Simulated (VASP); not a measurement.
Consider the following.

```yaml
crystal:
  lattice:
    - [5.96316, 0.00000, 0.00000]
    - [0.00000, 6.72456, 0.00000]
    - [0.00000, 0.00000, 3.24222]
  atoms:
    - { symbol: Sb, position: [0.31806, 0.85845, 0.50000] }
    - { symbol: Sb, position: [0.68194, 0.14155, 0.50000] }
    - { symbol: Sb, position: [0.81806, 0.64155, 0.00000] }
    - { symbol: Sb, position: [0.18194, 0.35845, 0.00000] }
    - { symbol: Os, position: [0.50000, 0.50000, 0.50000] }
    - { symbol: Os, position: [0.00000, 0.00000, 0.00000] }
```

All values below come from r2SCAN meta-GGA with spin-orbit coupling, VASP's PBE PAW potentials (set 64) (plane waves; VASP). Run with 400 eV cut-off, 4×3×6 Γ-centred mesh, Gaussian smearing of 0.050 eV, potentials Sb Os.

The path is coarsely sampled, so an indirect gap can come out somewhat too large.

Question: The job: Sb2Os (space group Pnnm), 6 atoms, r2SCAN+SOC, static run followed by bands along twelve high-symmetry lines (5 k-points each), 400 eV, 4×3×6 Γ-centred mesh. Roughly how much core time does it take on a busy server core?

Answer: About 20 core-minutes (one run on a shared machine, a rough figure). It had 24 irreducible k-points on the mesh besides those of the band path, 44 bands, up to 4768 plane waves and 16 electronic steps.

The structure comes from a computed database's Sb2Os entry (Pnnm); how it stands against other phases isn't given here. It was relaxed first.
